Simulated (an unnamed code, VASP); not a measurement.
## NbN (NbN strained to the junction's net) in two plane-wave programs

One calculation is typed for both programs; each brings its own data sets. How far apart do they land? The cell is generated by rule, not measured, and may not be a known phase. The structure shown is the end of the unnamed-code relaxation below.

Method: plane waves, with VASP 6.6.1 beside it; PBE, in the unnamed code.

**1. Set-up**

Symmetry: Fm-3m, No. 225, cubic system. The conventional cell has a = 4.420 Å, b = 4.420 Å, c = 4.420 Å, α = 90.00°, β = 90.00°, γ = 90.00°. Nearest to Nb lie 6 N at 2.21 Å. Nearest to N lie 6 Nb at 2.21 Å. Farther neighbours and most contacts between anions are not listed. That group holds within 0.01 Å; judged at 0.001 Å it is R-3m (No. 166).

**2. The unnamed code: relaxation, PBE**

The unnamed code runs on its default PAW (the set named soft_2) files.

This run makes the geometry at which the two programs are then compared.

input.yaml

```yaml
crystal:
  lattice:
    - [3.125, 0.0, 0.0]
    - [-1.5625, 2.7063293868, 0.0]
    - [0.0, 0.0, 7.6563709557]
  atoms:
    - { symbol: Nb, position: [0.0, 0.0, 0.0] }
    - { symbol: "N", position: [0.3333333333, 0.6666666667, 0.1666666667] }
    - { symbol: Nb, position: [0.6666666667, 0.3333333333, 0.3333333333] }
    - { symbol: "N", position: [0.0, 0.0, 0.5] }
    - { symbol: Nb, position: [0.3333333333, 0.6666666667, 0.6666666667] }
    - { symbol: "N", position: [0.6666666667, 0.3333333333, 0.8333333333] }
kpoints:
  mp_grid: { grid: [12, 12, 4] }
scf:
  occupations: { method: fermi_dirac, width: 0.1 }
  max_iter: 150
hamiltonian:
  xc: pbe
relax:
  f_tol: 0.01
  max_steps: 40
  cell: { fix: [a, b, angles] }
```

On the command line:

```bash
$ dft run input.yaml --threads 4 --pin off --max-ram 12288MiB --backend cpu --events-out ev --progress --plain --runs-dir out
```

Numbers of over 12 decimals in the logs are rounded to 6 here.

Output:

```text
Engine: dft, aarch64-unknown-linux-gnu
Pseudopotentials: kind: paw
Pseudopotential: Nb, paw, valence charge 13, recommended cutoff 420 eV (normal), Nb.paw
Pseudopotential: N, paw, valence charge 5, recommended cutoff 420 eV (normal), N.paw
Functional definition: PBE
  parameter kappa = 0.804
  parameter beta = 0.066725
  exchange = pbe_x(kappa = kappa, mu = beta*pi^2/3)
  correlation = pbe_c(beta = beta)
Crystal: 6 atoms, lattice volume = 64.752 Å³
Basis set: ecut = 420 eV, 1249 PW (Γ), exchange–correlation on 48×48×108 points (8 copies of the dense FFT grid, shifted against one another)
Bands: 33, of which v1, the nominal top of the filled ones, is band 27 counted from 1 (26 counted from 0)
Symmetry: 36 space group operations
Space group: R-3m (ITA 166), of the structure as read, at distance tolerance 4.0e-5 Å
k-points: 69 of 576
Non-local potential: Nb, projectors of the file, l = 0: 3, l = 1: 2, l = 2: 2, l = 3: 1
Non-local potential: N, projectors of the file, l = 0: 2, l = 1: 2, l = 2: 1
PAW form: soft (Blöchl's): semilocal exchange-correlation on the pseudo side does not see the compensation charge
PAW one-centre angular grid: Nb, 590 points (default); XC on 64 Gauss nodes
PAW one-centre angular grid: N, 110 points (default); XC on 64 Gauss nodes
Initial density: superposition of atomic densities (neutral atoms: chi_scale 0, normalization atom), corrected by the library's trained network
Initial wavefunctions: pseudopotential atomic-orbital guess
Functional: x = pbe(κ = 0.804, μ = 0.219515), c = pbe(β = 0.066725)
SCF iter   1: F=—  HF=-14814.680148 eV  |F-HF|=—  |Δ(HF+E_count)|=         —  Δρ=1.96e-3  dr2=9.58e-4  ethr=1.77e-3  ⟨swp⟩=5.3  Hψ=19950  notcnv=0  defer=14
automatic band count: the SCF goes on with 39 bands, as 33 were too few: the levels above may hold too much charge
preconditioner: auto → Kerker (q_TF=auto, 2.647 Å⁻¹)  [metal: Δε(μ)=0.005 eV  Ē_g=10.001 eV  σ=0.100 eV  W_gap=0.01  n_scr=24 (ndim 8)  ℏωp=25.3 eV  f_vac=0.000  D(μ)=2.91/eV (n_scr^D=36)]
SCF iter   2: F=—  HF=-14814.679701 eV  |F-HF|=—  |Δ(HF+E_count)|=   4.47e-4  Δρ=1.24e-3  dr2=5.04e-4  ethr=1.77e-6  ⟨swp⟩=2.0  Hψ=4774  notcnv=0  defer=12
SCF iter   3: F=—  HF=-14814.679955 eV  |F-HF|=—  |Δ(HF+E_count)|=   2.54e-4  Δρ=2.63e-4  dr2=4.00e-5  ethr=9.33e-7  ⟨swp⟩=2.0  Hψ=3482  notcnv=0  defer=12
SCF iter   4: F=—  HF=-14814.679985 eV  |F-HF|=—  |Δ(HF+E_count)|=   2.98e-5  Δρ=1.13e-4  dr2=7.77e-6  ethr=7.40e-8  ⟨swp⟩=2.0  Hψ=2968  notcnv=0  defer=12
iter 5 did not close the SCF: its close was put off for the readings that it lacked (scf_convergence_deferred on its scf_iter line)
SCF iter   5: F=-14814.679985 eV  HF=-14814.679985 eV  |F-HF|=6.32e-9  |Δ(HF+E_count)|=   3.03e-7  Δρ=1.47e-5  dr2=9.90e-8  ethr=1.44e-8  ⟨swp⟩=2.0  Hψ=3352  notcnv=0  defer=12
SCF iter   6: F=-14814.679985 eV  HF=-14814.679985 eV  |F-HF|=5.91e-10  |Δ(HF+E_count)|=   2.93e-8  Δρ=2.23e-6  dr2=1.67e-9  ethr=1.83e-10  ⟨swp⟩=2.1  Hψ=8302  notcnv=0
SCF 1 converged in 6 iterations: F = -14814.679985 eV  dr2 = 1.67e-9
  greatest PAW one-centre occupation: 0.998 electrons in one spin orbital (limit 2), on the Nb atom at site 4 (counted from 0), in its partial waves of l = 0
relax step   1: F+E_penalty+E_count = -14814.67998491 eV  Δ(F+E_penalty+E_count) = +0.000e0 eV  max|allowed force component| = 5.640e-27 eV/Å  Δτ_max = 0.0000 Å  P = +0.476 GPa  Ω = 64.752 Å³  fix = [a, b, alpha, beta, gamma]  reactions: a +0.660, b +0.660 GPa  (6 SCF iters, dr2 threshold 1.00e-7 eV, accepted)
[...]
relax step   2: F+E_penalty+E_count = -14814.67992884 eV  Δ(F+E_penalty+E_count) = +5.607e-5 eV  max|allowed force component| = 3.323e-27 eV/Å  Δτ_max = 0.0000 Å  P = +0.366 GPa  Ω = 64.775 Å³  energy of the carried Pulay correction = -6.066e-5 eV  fix = [a, b, alpha, beta, gamma]  reactions: a +0.571, b +0.571 GPa  (6 SCF iters, dr2 threshold 2.95e-8 eV, accepted)
[...]
relax step   3: F+E_penalty+E_count = -14814.68001149 eV  Δ(F+E_penalty+E_count) = -8.265e-5 eV  max|allowed force component| = 1.458e-28 eV/Å  Δτ_max = 0.0000 Å  P = +0.367 GPa  Ω = 64.775 Å³  fix = [a, b, alpha, beta, gamma]  reactions: a +0.572, b +0.572 GPa  stress off target by 4.18e-2 GPa on what of the cell is left free  SCF on the basis re-selected at this cell (its energy is not comparable with the rows above)  (7 SCF iters)
basis re-selected at this cell: Δ(F+E_penalty+E_count) = -8.265e-5 eV, ΔP = +0.001 GPa vs the last step (what re-selecting the basis moved, of the pressure what is left beyond the Pulay correction that the steps carried, after the strain that the cell walked since its last selection, with what the two solves' SCF thresholds leave and, on support functions, any second-order correction that the steps lacked; it is no m [...]
SCF converged after 7 iterations
Free energy (F): -14814.680011 eV
Harris-Foulkes:  -14814.680011 eV  (|F-HF|=3.64e-12)
Internal energy: -14814.583386 eV  (E = F + TS)
E sigma→0 (E₀):  -14814.631699 eV
Entropy (-TS):   -0.096625 eV (-16.104 meV/atom)
Fermi energy:    20.171535 eV
--- Per-component energies (eV) ---
  E_band       = -49.767562
  E_kinetic    = 1582.710244
  E_local      = -2205.040013  (includes V_loc(G=0)·N_el)
  E_nonlocal   = 491.198571
  E_hartree    = 665.967950
  E_xc         = -710.862972
  E_vxc        = -873.724768  (∫ρ·V_xc dr)
  E_paw        = -9599.989556  (= ΣΔE_a)
  E_vpaw       = -376.847755  (= ΣTr[D̂ρ^β])
  E_aug_tail   = 0.000261  (compensation charges beyond the density's cutoff)
  E_ewald      = -5038.567871
  E_smearing   = -0.096625  (= −TS)
  E_closure    = -0.000000  (closes the sum)
  Σ components = -14814.680011   (vs F -14814.680011, Δ=0.00e0)
--- Forces (eV/Å), atoms counted from 1 ---
  atom   1  Nb     0.00000000    -0.00000000     0.00000000
  atom   2  N      0.00000000    -0.00000000     0.00000000
  atom   3  Nb     0.00000000    -0.00000000    -0.00000000
  atom   4  N      0.00000000    -0.00000000     0.00000000
  atom   5  Nb     0.00000000    -0.00000000     0.00000000
  atom   6  N     -0.00000000    -0.00000000     0.00000000
  max |Σ_I F_I| component: 4.02e-28 eV/Å
--- Stress (GPa, compression-positive) ---
        0.571661       0.000000       0.000000
        0.000000       0.571661      -0.000000
        0.000000      -0.000000      -0.041823
  P = ⅓ Tr σ = 0.3672 GPa (3.672 kbar)
--- Relaxed structure (2 steps of the walk, 2 accepted, 1 SCFs on fresh bases) ---
  F+E_penalty+E_count = -14814.68001149 eV   max|allowed force component| = 1.458e-28 eV/Å   (the final SCF, on the basis selected at the relaxed cell)
  cell:  # Å, volume = 64.7750 Å³
    - [3.125000, 0, 0]
    - [-1.562500, 2.706329, 0]
    - [0, 0, 7.659084]
  atoms:
    - { symbol: Nb, position: [0, 0, 0] }
    - { symbol: N, position: [0.333333, 0.666667, 0.166667] }
    - { symbol: Nb, position: [0.666667, 0.333333, 0.333333] }
    - { symbol: N, position: [0, 0, 0.500000] }
    - { symbol: Nb, position: [0.333333, 0.666667, 0.666667] }
    - { symbol: N, position: [0.666667, 0.333333, 0.833333] }
```

Wall time 7 s (4 threads of Arm Neoverse V1, shared host); peak memory 0.46 GiB.

**3. VASP: single point, PBE**

The same cell, functional, mesh and smearing now go to VASP, with its own data sets.

Lines of VASP's logs that name or quote its potential files are left out.

INCAR

```
PREC     = Accurate       # precision mode
ENCUT    = 520            # plane-wave cutoff, eV
EDIFF    = 1E-6           # SCF threshold, eV
ISMEAR   = -1             # smearing method
SIGMA    = 0.1            # smearing width, eV
LREAL    = F              # projectors in reciprocal space
LASPH    = T              # aspherical terms in the spheres
NELM     = 80             # most SCF steps
ALGO     = Normal         # electronic algorithm
ISIF     = 2              # what is computed and relaxed
LWAVE    = F              # write WAVECAR
LCHARG   = F              # write CHGCAR
GGA      = PE             # functional
NBANDS   = 36             # bands
```

POSCAR

```
NbN
1.0
    3.1250000000      0.0000000000      0.0000000000
   -1.5625000000      2.7063293868      0.0000000000
    0.0000000000      0.0000000000      7.6590839066
Nb N
3 3
Direct
    0.0000000000      0.0000000000      0.0000000000
    0.6666666667      0.3333333333      0.3333333333
    0.3333333333      0.6666666667      0.6666666667
    0.3333333333      0.6666666667      0.1666666667
    0.0000000000      0.0000000000      0.5000000000
    0.6666666667      0.3333333333      0.8333333333
```

KPOINTS

```
Automatic mesh
0
Gamma
  12 12 4
```

The projector-augmented-wave data sets are Nb_sv and N (PBE family, release 64).

On the command line:

```bash
$ mpirun -np 1 vasp_std > vasp.out
```

Output:

```text
[banner, memory and clock lines left out]
POSCAR found type information on POSCAR NbN
 POSCAR found :  2 types and       6 ions
 LDA part: xc-table for (Slater+PW92), standard interpolation
 POSCAR, INCAR and KPOINTS ok, starting setup
 FFT: planning ... GRIDC
 FFT: planning ... GRID_SOFT
 FFT: planning ... GRID
 WAVECAR not read
 entering main loop
N       E                     dE             d eps       ncg     rms          rms(c)
DAV:   1     0.661391595594E+03    0.66139E+03   -0.29915E+04  4968   0.160E+03
DAV:   2    -0.160020008285E+02   -0.67739E+03   -0.66022E+03  5888   0.632E+02
DAV:   3    -0.689169575407E+02   -0.52915E+02   -0.51935E+02  8632   0.147E+02
DAV:   4    -0.719277559294E+02   -0.30108E+01   -0.29886E+01  8408   0.282E+01
DAV:   5    -0.720368779777E+02   -0.10912E+00   -0.10862E+00  8060   0.563E+00    0.218E+01
DAV:   6    -0.619401483273E+02    0.10097E+02   -0.61382E+01  7576   0.415E+01    0.766E+00
DAV:   7    -0.616879977577E+02    0.25215E+00   -0.46786E+00  8984   0.120E+01    0.461E+00
DAV:   8    -0.616566780158E+02    0.31320E-01   -0.34855E-01  6792   0.341E+00    0.115E+00
DAV:   9    -0.616555112474E+02    0.11668E-02   -0.54678E-02  9472   0.161E+00    0.543E-01
DAV:  10    -0.616561782716E+02   -0.66702E-03   -0.90437E-03  7504   0.740E-01    0.178E-01
DAV:  11    -0.616560284977E+02    0.14977E-03   -0.13393E-03  7624   0.298E-01    0.696E-02
DAV:  12    -0.616560260716E+02    0.24261E-05   -0.47029E-05  8136   0.456E-02    0.283E-02
DAV:  13    -0.616560248001E+02    0.12716E-05   -0.30505E-06  5936   0.125E-02    0.510E-03
DAV:  14    -0.616560249216E+02   -0.12149E-06   -0.30975E-07  4272   0.474E-03
   1 F= -.61656025E+02 E0= -.61607685E+02  d E =-.966808E-01
```

Hardware: 1 MPI rank of an x86-64 processor (model not recorded), shared host.

Parts of OUTCAR (step 3):

```text
 ion  position               nearest neighbor table
   1  0.000  0.000  0.000-   4 2.21   6 2.21   4 2.21   6 2.21   6 2.21   4 2.21
   2  0.667  0.333  0.333-   4 2.21   4 2.21   4 2.21   5 2.21   5 2.21   5 2.21
   3  0.333  0.667  0.667-   6 2.21   6 2.21   6 2.21   5 2.21   5 2.21   5 2.21
   4  0.333  0.667  0.167-   2 2.21   2 2.21   2 2.21   1 2.21   1 2.21   1 2.21
   5  0.000  0.000  0.500-   2 2.21   3 2.21   3 2.21   2 2.21   2 2.21   3 2.21
   6  0.667  0.333  0.833-   3 2.21   3 2.21   3 2.21   1 2.21   1 2.21   1 2.21

   3 primitive cells build up your supercell.

   3 primitive cells build up your supercell.

----------------------------------------------------------------------------------------

  volume of cell :      21.5917

  direct lattice vectors                    reciprocal lattice vectors
     0.000000000 -1.804219591  2.553027969     0.000000000 -0.369504172  0.130563918
     1.562500000  0.902109796  2.553027969     0.320000000  0.184752086  0.130563918
    -1.562500000  0.902109796  2.553027969    -0.320000000  0.184752086  0.130563918

 Following reciprocal coordinates:
            Coordinates               Weight
  0.000000  0.000000  0.000000      1.000000
  0.083333  0.000000  0.000000      6.000000
  0.166667  0.000000  0.000000      6.000000
  0.250000  0.000000  0.000000      6.000000
  0.333333  0.000000  0.000000      6.000000
  0.416667  0.000000  0.000000      6.000000
  0.500000  0.000000  0.000000      3.000000
  0.083333  0.083333  0.000000      6.000000
[...]
7     -18.9689      2.00000
      8     -18.9689      2.00000
      9     -18.9689      2.00000
     10     -18.5740      2.00000
     11     -18.5740      2.00000
     12     -18.5740      2.00000
     13      -2.2140      2.00000
     14      -2.2140      2.00000
     15      -2.2140      2.00000
     16       6.2953      2.00000
     17       6.2953      2.00000
     18       6.2953      2.00000
     19       7.5918      2.00000
     20       7.5918      2.00000
     21       7.5918      2.00000
     22       7.6983      2.00000
     23       7.6983      2.00000
     24       7.6983      2.00000
     25      13.0531      1.99654
     26      13.0531      1.99654
     27      13.0531      1.99654
     28      15.1116      0.00000
     29      15.1116      0.00000
     30      15.1116      0.00000
     31      15.4000      0.00000
     32      15.4000      0.00000
     33      15.4000      0.00000
     34      17.3754      0.00000
     35      17.3754      0.00000
     36      17.3754      0.00000

 k-point    20 :       0.0000    0.0000    0.2500
  band No.  band energies     occupation
      1     -42.7075      2.00000
      2     -42.6537      2.00000
      3     -42.5993      2.00000
      4     -19.3139      2.00000
      5     -18.9019      2.00000
      6     -18.4656      2.00000
      7     -18.4656      2.00000
      8     -18.4599      2.00000
      9     -18.4280      2.00000
     10     -18.4280      2.00000
     11     -18.3898      2.00000
     12     -18.3898      2.00000
     13      -3.6546      2.00000
     14      -2.6748      2.00000
     15      -1.5495      2.00000
     16       5.0042      2.00000
     17       6.9101      2.00000
     18       6.9101      2.00000
     19       6.9918      2.00000
     20       7.9899      2.00000
     21       7.9899      2.00000
     22       9.6639      2.00000
     23       9.8446      2.00000
     24       9.8446      2.00000
     25      11.9843      2.00000
     26      11.9843      2.00000
     27      12.1205      2.00000
     28      13.2095      1.98358
     29      13.2357      1.97872
     30      13.2357      1.97872
     31      14.2296      0.00894
     32      14.2296      0.00894
     33      14.8291      0.00002
     34      14.8291      0.00002
     35      14.9993      0.00000
     36      17.1851      0.00000

 k-point    21 :       0.0833    0.0000    0.2500
  band No.  band energies     occupation
      1     -42.7004      2.00000
      2     -42.6481      2.00000
      3     -42.5955      2.00000
      4     -19.2916      2.00000
      5     -18.9037      2.00000
      6     -18.5227      2.00000
      7     -18.5081      2.00000
      8     -18.4648      2.00000
      9     -18.4645      2.00000
     10     -18.4402      2.00000
     11     -18.4153      2.00000
     12     -18.3867      2.00000
     13      -3.5321      2.00000
     14      -2.6460      2.00000
     15      -1.6241      2.00000
     16       5.1200      2.00000
     17       6.7460      2.00000
     18       6.8876      2.00000
     19       7.1222      2.00000
     20       7.9662      2.00000
     21       8.3152      2.00000
     22       9.1163      2.00000
     23       9.3521      2.00000
     24       9.7437      2.00000
     25      11.9493      2.00000
     26      12.2176      2.00000
     27      12.2409      2.00000
     28      12.5051      1.99999
     29      13.8322      0.38546
     30      13.9263      0.17048
     31      14.1841      0.01405
     32      14.4952      0.00063
     33      14.5696      0.00030
     34      15.0581      0.00000
     35      15.3959      0.00000
     36      16.4153      0.00000

 k-point    22 :       0.0000    0.0833    0.2500
  band No.  band energies     occupation
      1     -42.7003      2.00000
      2     -42.6483      2.00000
      3     -42.5954      2.00000
      4     -19.2925      2.00000
      5     -18.9052      2.00000
      6     -18.4963      2.00000
      7     -18.4903      2.00000
      8     -18.4897      2.00000
      9     -18.4866      2.00000
     10     -18.4128      2.00000
     11     -18.4128      2.00000
     12     -18.4113      2.00000
     13      -3.5396      2.00000
     14      -2.6235      2.00000
     15      -1.6422      2.00000
     16       5.1503      2.00000
     17       6.8169      2.00000
     18       6.9291      2.00000
     19       7.1086      2.00000
     20       7.7212      2.00000
     21       8.3060      2.00000
     22       8.7677      2.00000
     23       9.8524      2.00000
     24       9.8777      2.00000
     25      11.4150      2.00000
     26      12.6473      1.99994
     27      12.6609      1.99993
     28      12.9037      1.99922
     29      13.0678      1.99600
     30      13.7836      0.55928
     31      13.9248      0.17274
     32      14.1371      0.02238
     33      14.9997      0.00000
     34      15.1394      0.00000
     35      15.4222      0.00000
     36      16.1714      0.00000

 [... further k-points ...]

------------------------ aborting loop because EDIFF is reached ----------------------------------------

  FORCE on cell =-STRESS in cart. coord.  units (eV):
  Direction    XX          YY          ZZ          XY          YZ          ZX
  --------------------------------------------------------------------------------------
  augment    66.34629    66.34633    66.27889     0.00003     0.00000    -0.00000
  -------------------------------------------------------------------------------------
  Total        0.0097733      0.0097733     -0.2383831      0.0000000      0.0000000      0.0000000
  in kB        0.2417387      0.2417387     -5.8962850      0.0000000      0.0000000      0.0000000
  external PRESSURE =      -1.8042692 kB  Pullay stress =       0.0000000 kB

 VOLUME and BASIS-vectors are now :
 -----------------------------------------------------------------------------
  energy-cutoff  :      520.00
  volume of cell :       64.78
      direct lattice vectors                 reciprocal lattice vectors
     3.125000000  0.000000000  0.000000000     0.320000000  0.184752086  0.000000000
    -1.562500000  2.706329387  0.000000000     0.000000000  0.369504172  0.000000000
     0.000000000  0.000000000  7.659083907     0.000000000  0.000000000  0.130563918

 POSITION                                       TOTAL-FORCE (eV/Angst)
 -----------------------------------------------------------------------------------
      0.00000      0.00000      0.00000         0.000000     -0.000000      0.000000
      1.56250      0.90211      2.55303         0.000000     -0.000000      0.000000
     -0.00000      1.80422      5.10606         0.000000      0.000000     -0.000000
     -0.00000      1.80422      1.27651        -0.000000      0.000000      0.000000
      0.00000      0.00000      3.82954        -0.000000     -0.000000      0.000000
      1.56250      0.90211      6.38257         0.000000     -0.000000      0.000000
 -----------------------------------------------------------------------------------
    total drift:                                0.000000      0.000000     -0.000000

  FREE ENERGIE OF THE ION-ELECTRON SYSTEM (eV)
  ---------------------------------------------------
  free  energy   TOTEN  =       -61.6560249216 eV

  energy  without entropy=      -61.5593440825  energy(sigma->0) =      -61.60768450

[... 2 further parts left out ...]
```

The run ends at a pressure of -0.18 GPa.

**4. Differences**

Known differences besides the potentials themselves: the cutoff is 420 eV in the unnamed code and 520 eV in VASP; the unnamed code's pressure holds a Pulay correction, VASP's none. Total energies have different zeros and are not compared.

The two programs side by side:

| quantity | unnamed code | VASP | difference |
| --- | --- | --- | --- |
| pressure (GPa) | 0.37 | -0.18 | +0.55 |

**5. Results**

```json
{"difference in pressure (single point, PBE)": "0.55 GPa"}
```

**Reading.** The difference in pressure is 0.55 GPa (single point, PBE), within the 1 GPa picked in this series as the mark of a large difference. 1 further pair of this series is not shown here. Such differences can come from data sets, numerical settings and the points named under the comparisons, not from the functional's error against experiment.

[Lines on the potential files, build, host, timing and source positions are cut from VASP's logs without a mark.]

[Logs are printed without paths, hosts, clocks, repeated set-up lines and the standing remarks that a program may print on its own settings, such as how far it seeks lower states.]

[Hosts, paths, dates, database ids (printed as entryN), source tags and the programs' standing remarks are cut or masked in the printed files.]

[VASP runs that did not converge can be left out without a line of their own.]
